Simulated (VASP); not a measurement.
# ScBr3 (P1) in VASP: notebook

The runs below take ScBr3 through single point, with PBE.

All numbers are computed with VASP 6.6.1; they aren't measurements. Logs are shortened: lines on timing, memory, paths and dates and some standing lists are left out, and cuts for length are marked.

## 1. The cell of the first run

The typed cell holds 8 atoms: a = 6.350 Å, b = 6.377 Å, c = 7.002 Å, α = 117.26°, β = 117.52°, γ = 59.52°.

## 2. Single point, PBE

INCAR

```
PREC = Accurate
ENCUT = 400
EDIFF = 1E-6
ISMEAR = 0
SIGMA = 0.1
LREAL = F
LASPH = T
NELM = 120
ALGO = Normal
ISIF = 2
LWAVE = F
LCHARG = F
GGA = PE
NBANDS = 42
GGA_COMPAT = F
```

KPOINTS

```
Automatic mesh
0
Gamma
  3 3 3
```

POSCAR

```
ScBr3
1.0
    3.1446280000      5.5161620000     -0.0216370000
   -3.1723730000      5.5321800000     -0.0041500000
   -0.0069870000     -3.6966030000      5.9462970000
Br Sc
6 2
Direct
    0.0662822821      0.4171296268      0.2489415241
    0.7519724161      0.0901880784      0.2416330210
    0.4281944468      0.7313525845      0.2466085963
    0.9148456915      0.5815917019      0.7899763705
    0.2529411761      0.9052648739      0.7385231073
    0.6124377872      0.2396263245      0.7772909368
    0.3503922740      0.3128080056      0.0052504257
    0.6694016491      0.6759731681      0.0230631151
```

Potentials or basis: VASP PAW PBE potentials, release 64 (Br, Sc_sv).

On the command line:

```console
> cat potpaw_PBE.64/Br/POTCAR potpaw_PBE.64/Sc_sv/POTCAR > POTCAR
> mpirun -np 1 vasp_std > vasp.out
```

OUTCAR:

```text
PREC = Accurate
   ENCUT = 400
   EDIFF = 1E-6
   ISMEAR = 0
   LREAL = F
   LASPH = T
   NELM = 120
   ISIF = 2
   GGA = PE

 ion  position               nearest neighbor table
   1  0.066  0.417  0.249-   8 2.46   7 2.68
   2  0.752  0.090  0.242-   7 2.42   8 2.56
   3  0.428  0.731  0.247-   8 2.47   7 2.58
   4  0.915  0.582  0.790-   8 2.44   7 2.56
   5  0.253  0.905  0.739-   7 2.60   8 2.64
   6  0.612  0.240  0.777-   7 2.55   8 2.63
   7  0.350  0.313  0.005-   2 2.42   6 2.55   4 2.56   3 2.58   5 2.60   1 2.68
   8  0.669  0.676  0.023-   4 2.44   1 2.46   3 2.47   2 2.56   6 2.63   5 2.64

  LATTYP: Found a triclinic cell.
 ALAT       =     6.3495823980
 B/A-ratio  =     1.0043532609
 C/A-ratio  =     1.0940465876
 COS(alpha) =     0.0019812907
 COS(beta)  =     0.4483337364
 COS(gamma) =     0.5072656038

  Lattice vectors:

 A1 = (   3.1446280000,   5.5161620000,  -0.0216370000)
 A2 = (  -3.1723730000,   5.5321800000,  -0.0041500000)
 A3 = (   3.1376410000,   1.8195590000,   5.9246600000)

Analysis of symmetry for initial positions (statically):
=====================================================================
 Subroutine PRICEL returns:
 Original cell was already a primitive cell.

 Routine SETGRP: Setting up the symmetry group for a
 triclinic supercell.

 Subroutine GETGRP returns: Found  1 space group operations
 (whereof  1 operations were pure point group operations)
 out of a pool of  2 trial point group operations.

The static configuration has the point symmetry C_1 .

Analysis of symmetry for dynamics (positions and initial velocities):
=====================================================================
 Subroutine PRICEL returns:
 Original cell was already a primitive cell.

 Routine SETGRP: Setting up the symmetry group for a
 triclinic supercell.

 Subroutine GETGRP returns: Found  1 space group operations
 (whereof  1 operations were pure point group operations)
 out of a pool of  2 trial point group operations.

The dynamic configuration has the point symmetry C_1 .

 Subroutine INISYM returns: Found  1 space group operations
 (whereof  1 operations are pure point group operations),
 and found     1 'primitive' translations

----------------------------------------------------------------------------------------

                                     Primitive cell

  volume of cell :     207.1992

  direct lattice vectors                    reciprocal lattice vectors
     3.144628000  5.516162000 -0.021637000     0.158691015  0.091042364  0.056784290
    -3.172373000  5.532180000 -0.004150000    -0.157919341  0.090245256  0.055916733
    -0.006987000 -3.696603000  5.946297000     0.000467221  0.000394262  0.168417537

  length of vectors
     6.349582398  6.377223787  7.001669127     0.191562016  0.190287692  0.168418647

  position of ions in fractional coordinates (direct lattice)
     0.066282282  0.417129627  0.248941524
     0.751972416  0.090188078  0.241633021
     0.428194447  0.731352585  0.246608596
     0.914845691  0.581591702  0.789976370
     0.252941176  0.905264874  0.738523107
     0.612437787  0.239626325  0.777290937
     0.350392274  0.312808006  0.005250426
     0.669401649  0.675973168  0.023063115

  ion indices of the primitive-cell ions
   primitive index   ion index
                 1           1
                 2           2
                 3           3
                 4           4
                 5           5
                 6           6
                 7           7
                 8           8

----------------------------------------------------------------------------------------

 KPOINTS: Automatic mesh

Automatic generation of k-mesh.
 Grid dimensions read from file:
 generate k-points for:    3    3    3

 Generating k-lattice:

  Cartesian coordinates                     Fractional coordinates (reciprocal lattice)
     0.052897005  0.030347455  0.018928097     0.333333333 -0.000000000  0.000000000
    -0.052639780  0.030081752  0.018638911    -0.000000000  0.333333333  0.000000000
     0.000155740  0.000131421  0.056139179     0.000000000 -0.000000000  0.333333333

  Length of vectors
     0.063854005  0.063429231  0.056139549

  Shift w.r.t. Gamma in fractional coordinates (k-lattice)
     0.000000000  0.000000000  0.000000000

 Subroutine IBZKPT returns following result:
 ===========================================

 Found     14 irreducible k-points:

 Following reciprocal coordinates:
            Coordinates               Weight
  0.000000  0.000000  0.000000      1.000000
  0.333333  0.000000  0.000000      2.000000
  0.000000  0.333333  0.000000      2.000000
  0.333333  0.333333  0.000000      2.000000
 -0.333333  0.333333  0.000000      2.000000
  0.000000 -0.000000  0.333333      2.000000
  0.333333 -0.000000  0.333333      2.000000
 -0.333333 -0.000000  0.333333      2.000000
  0.000000  0.333333  0.333333      2.000000
  0.333333  0.333333  0.333333      2.000000
 -0.333333  0.333333  0.333333      2.000000
 -0.000000 -0.333333  0.333333      2.000000
  0.333333 -0.333333  0.333333      2.000000
 -0.333333 -0.333333  0.333333      2.000000
   k-points           NKPTS =     14   k-points in BZ     NKDIM =     14   number of bands    NBANDS=     42
   number of dos      NEDOS =    301   number of ions     NIONS =      8
   total plane-waves  NPLWV =  84672
   dimension x,y,z NGX =    42 NGY =   42 NGZ =   48
   dimension x,y,z NGXF=    84 NGYF=   84 NGZF=   96
   ions per type =               6   2
   NGX,Y,Z   is equivalent  to a cutoff of  11.00, 10.95, 11.40 a.u.
   NGXF,Y,Z  is equivalent  to a cutoff of  21.99, 21.90, 22.79 a.u.
 SYSTEM =  unknown system
   PREC   = accura    normal or accurate (medium, high low for compatibility)
   ISTART =      0    job   : 0-new  1-cont  2-samecut
   ICHARG =      2    charge: 1-file 2-atom 10-const
   ISPIN  =      1    spin polarized calculation?
   LNONCOLLINEAR =      F non collinear calculations
   LSORBIT =      F    spin-orbit coupling
   LASPH  =      T    aspherical Exc in radial PAW
   ENCUT  =  400.0 eV  29.40 Ry    5.42 a.u.  10.35 10.40 11.42*2*pi/ulx,y,z
   NELM   =    120;   NELMIN=  2; NELMDL= -5     # of ELM steps
   EDIFF  = 0.1E-05   stopping-criterion for ELM
   LREAL  =      F    real-space projection
   EDIFFG = 0.1E-04   stopping-criterion for IOM
   NSW    =      0    number of steps for IOM
   IBRION =     -1    ionic relax: 0-MD 1-quasi-New 2-CG
   NFREE  =      0    steps in history (QN), initial steepest desc. (CG)
   ISIF   =      2    stress and relaxation
   ISYM   =      2    0-nonsym 1-usesym 2-fastsym
   POTIM  = 0.5000    time-step for ionic-motion
   TEBEG  =    0.0;   TEEND  =   0.0 temperature during run
   PSTRESS=    0.0 pullay stress
   NELECT =      64.0000    total number of electrons
   NUPDOWN=      -1.0000    fix difference up-down
   EMIN   =  10.00;   EMAX   =-10.00  energy-range for DOS
   EFERMI =   0.00;   METHOD = LEGACY
   ISMEAR =     0;   SIGMA  =   0.10  broadening in eV -4-tet -1-fermi 0-gaus
   EFERMI_NEDOS =   21; number of points for ismear=-14 and -15
   IALGO  =     38    algorithm
   IMIX   =      4    mixing-type and parameters
     AMIX     =   0.40;   BMIX     =  1.00
     AMIX_MAG =   1.60;   BMIX_MAG =  1.00
  volume/ion in A,a.u.               =      25.90       174.78
  Fermi-wavevector in a.u.,A,eV,Ry     =   1.106638  2.091242 16.662337  1.224647
  Thomas-Fermi vector in A             =   2.243141
   LORBIT       =      0    0 simple, 1 ext, 2 COOP (PROOUT), +10 PAW based schemes
   GGA     = PE    functional components
   LHFCALC =     F    Hartree Fock is set to
   AEXX    =    0.0000 exact exchange contribution
   IVDW    =     0    specifies the selected vdW correction
   LEPSILON=     F    determine dielectric tensor
   LRPA    =     F    only Hartree local field effects (RPA)
 non-spin polarized calculation
 Gauss-broadening in eV      SIGMA  =   0.10
  energy-cutoff  :      400.00
  volume of cell :      207.20
 maximum number of plane-waves:      3789
 NGX is ok and might be reduce to    42
   NGX = 21   NGY = 21   NGZ = 23

 number of electron      63.9999999 magnetization

 Free energy of the ion-electron system (eV)
  ---------------------------------------------------
  ext. energy  EPLUGINS =         0.00000000
  ---------------------------------------------------
  free energy    TOTEN  =       -34.76341311 eV

  energy without entropy =      -34.76341311  energy(sigma->0) =      -34.76341311

 E-fermi :   1.8545     XC(G=0):  -9.0087

 val. band max:        1.4235276298   @ k =   0.0000   0.0000   0.0000
 cond. band min:       4.0819621367   @ k =  -0.3333   0.3333   0.3333
 fundamental gap:      2.6584345068
 Fermi energy:         1.8544800253

 k-point     1 :       0.0000    0.0000    0.0000
  band No.  band energies     occupation
      1     -47.2558      2.00000
      2     -47.0720      2.00000
      3     -25.9766      2.00000
      4     -25.9294      2.00000
      5     -25.9056      2.00000
      6     -25.7972      2.00000
[... 34 lines left out ...]
     41       6.6935      0.00000
     42       6.7631      0.00000

 k-point     2 :       0.3333    0.0000    0.0000
  band No.  band energies     occupation
      1     -47.2556      2.00000
      2     -47.0720      2.00000
      3     -25.9765      2.00000
      4     -25.9292      2.00000
      5     -25.9047      2.00000
      6     -25.7986      2.00000
[... 34 lines left out ...]
     41       6.6880      0.00000
     42       6.7624      0.00000

 k-point     3 :       0.0000    0.3333    0.0000
  band No.  band energies     occupation
      1     -47.2556      2.00000
      2     -47.0720      2.00000
      3     -25.9748      2.00000
      4     -25.9287      2.00000
      5     -25.9060      2.00000
      6     -25.7958      2.00000
[... 34 lines left out ...]
     41       6.6830      0.00000
     42       6.8627      0.00000

 k-point     4 :       0.3333    0.3333    0.0000
  band No.  band energies     occupation
      1     -47.2556      2.00000
      2     -47.0720      2.00000
      3     -25.9773      2.00000
      4     -25.9265      2.00000
      5     -25.9053      2.00000
      6     -25.7992      2.00000
[... 394 lines left out ...]
     41       6.5615      0.00000
     42       6.6942      0.00000

 k-point    13 :       0.3333   -0.3333    0.3333
  band No.  band energies     occupation
      1     -47.2556      2.00000
      2     -47.0720      2.00000
      3     -25.9763      2.00000
      4     -25.9274      2.00000
      5     -25.9047      2.00000
      6     -25.7989      2.00000
[... 34 lines left out ...]
     41       6.5872      0.00000
     42       6.7608      0.00000

 k-point    14 :      -0.3333   -0.3333    0.3333
  band No.  band energies     occupation
      1     -47.2556      2.00000
      2     -47.0720      2.00000
      3     -25.9773      2.00000
      4     -25.9265      2.00000
      5     -25.9053      2.00000
      6     -25.7992      2.00000
[... 34 lines left out ...]
     41       6.5967      0.00000
     42       6.8245      0.00000

------------------------ aborting loop because EDIFF is reached ----------------------------------------

  FORCE on cell =-STRESS in cart. coord.  units (eV):
  Direction    XX          YY          ZZ          XY          YZ          ZX
  --------------------------------------------------------------------------------------
  -------------------------------------------------------------------------------------
  Total       13.8163894     11.7605136     12.8038442      0.7049867     -1.7407770      1.4868238
  in kB      106.8358887     90.9387313     99.0063341      5.4513434    -13.4606410     11.4969358
  external PRESSURE =      98.9269847 kB  Pullay stress =       0.0000000 kB

 VOLUME and BASIS-vectors are now :
 -----------------------------------------------------------------------------
  energy-cutoff  :      400.00
  volume of cell :      207.20
      direct lattice vectors                 reciprocal lattice vectors
     3.144628000  5.516162000 -0.021637000     0.158691015  0.091042364  0.056784290
    -3.172373000  5.532180000 -0.004150000    -0.157919341  0.090245256  0.055916733
    -0.006987000 -3.696603000  5.946297000     0.000467221  0.000394262  0.168417537

 POSITION                                       TOTAL-FORCE (eV/Angst)
 -----------------------------------------------------------------------------------
     -1.11660      1.75302      1.47712         1.168476      0.192359      1.150130
      2.07688      3.75372      1.42018         0.942126      0.023353      1.659538
     -0.97533      5.49635      1.45411        -0.857089     -0.475396      1.167424
      1.02630      5.34368      4.67523         0.287217      1.233080     -1.706422
     -2.08159      3.67333      4.38225        -0.032187     -0.082584     -0.038925
      1.16027      1.83063      4.60776        -0.120067     -0.064801     -0.945380
      0.10947      3.64392      0.02234        -0.972788     -0.354342     -0.681234
     -0.03958      7.34688      0.11985        -0.415688     -0.471669     -0.605131
 -----------------------------------------------------------------------------------
    total drift:                                0.000452      0.000180     -0.000121

  FREE ENERGIE OF THE ION-ELECTRON SYSTEM (eV)
  ---------------------------------------------------
  free  energy   TOTEN  =       -34.7634131140 eV

  energy  without entropy=      -34.7634131140  energy(sigma->0) =      -34.76341311
```

Wall time 1.9 min (1 thread of Intel Xeon (Emerald Rapids), shared host); peak memory 0.31 GiB.

What came out:

```yaml
Free_energy: -34.7634 eV
Pressure: 9.9 GPa
Largest_force: 2.125 eV/Å
Band_gap_on_the_k_mesh: 2.66 eV (least direct gap 2.86 eV)
```

Forces on the atoms (eV/Å):
```
Br   1.168  0.192  1.150
Br   0.942  0.023  1.660
Br  -0.857 -0.475  1.167
Br   0.287  1.233 -1.706
Br  -0.032 -0.083 -0.039
Br  -0.120 -0.065 -0.945
Sc  -0.973 -0.354 -0.681
Sc  -0.416 -0.472 -0.605
```

Stress tensor (GPa, compression positive):
```
10.68  0.55  1.15
 0.55  9.09 -1.35
 1.15 -1.35  9.90
```

Caveat: the cell stands under pressure; forces of over 1 eV/Å act on the atoms, so gaps and moduli don't describe the material at rest.

## 3. Single point, PBE

This run uses another cell than the first one, of 28.20 Å³/atom.

INCAR

```
SYSTEM = ScBr3
ALGO     = Normal         ! electronic algorithm
EDIFF    = 1E-6           ! SCF threshold, eV
ENCUT    = 400            ! plane-wave cutoff, eV
GGA      = PE             ! functional
GGA_COMPAT= .FALSE.      
ISIF     = 2              ! what is computed and relaxed
ISMEAR   = 0              ! smearing method
LASPH    = .TRUE.         ! aspherical terms in the spheres
LCHARG   = .TRUE.         ! write CHGCAR
LELF     = .TRUE.         ! ELF
LREAL    = .FALSE.        ! projectors in reciprocal space
LVHAR    = .TRUE.       
LWAVE    = .FALSE.        ! write WAVECAR
NBANDS   = 42             ! bands
NELM     = 120            ! most SCF steps
PREC     = Accurate       ! precision mode
SIGMA    = 0.1            ! smearing width, eV
```

KPOINTS

```
k-points
0
G
  3 3 3
  0 0 0
```

POSCAR

```
ScBr3
1.0
    3.2349700000      5.6746340000     -0.0222590000
   -3.2635110000      5.6911130000     -0.0042690000
   -0.0071880000     -3.8028020000      6.1171270000
Br Sc
6 2
Direct
    0.0633449014      0.4176834209      0.2458843971
    0.7503841626      0.0960730419      0.2410719831
    0.4255489649      0.7299992694      0.2458944634
    0.9188179520      0.5810920954      0.7943885505
    0.2549228652      0.9078256123      0.7394198021
    0.6122236678      0.2420242001      0.7809626460
    0.3500464611      0.3171143855      0.0082797767
    0.6708813414      0.6685124742      0.0210350427
```

Potentials or basis: VASP PAW PBE potentials, release 64 (Br, Sc_sv).

On the command line:

```console
> cat potpaw_PBE.64/Br/POTCAR potpaw_PBE.64/Sc_sv/POTCAR > POTCAR
> mpirun -np 1 vasp_std > vasp.out
```

Wall time 2 min (1 thread of Intel Xeon (Emerald Rapids), shared host); peak memory 0.35 GiB.

Results (log left out):

```yaml
Free_energy: -35.4834 eV
Pressure: 4.7 GPa
Largest_force: 1.354 eV/Å
Band_gap_on_the_k_mesh: 2.70 eV (least direct gap 2.88 eV)
```

Forces in eV/Å, atoms in the order of the input:
```
Br   0.886  0.354  0.776
Br   0.749 -0.507  0.905
Br  -0.445 -0.099  0.591
Br   0.182  0.754 -1.110
Br   0.131  0.176  0.440
Br  -0.354 -0.110 -0.558
Sc  -0.548 -0.383 -0.606
Sc  -0.601 -0.185 -0.439
```

Stress tensor (GPa, compression positive):
```
 5.22  0.38  1.14
 0.38  3.76 -1.05
 1.14 -1.05  5.08
```

Levels at points of the mesh, in eV from the valence-band top:
| k point | band 28 | band 29 | band 30 | band 31 | band 32 | band 33 | band 34 | band 35 | band 36 | band 37 |
| --- | --- | --- | --- | --- | --- | --- | --- | --- | --- | --- |
| (0.00, 0.00, 0.00) | -0.49 | -0.43 | -0.15 | -0.13 | 0.00 | 2.98 | 3.10 | 3.14 | 3.21 | 3.41 |

Caveat: the cell stands under pressure; forces of over 1 eV/Å act on the atoms, so gaps and moduli don't describe the material at rest. A k mesh can miss the band edges.

[end of part 1 of 2]
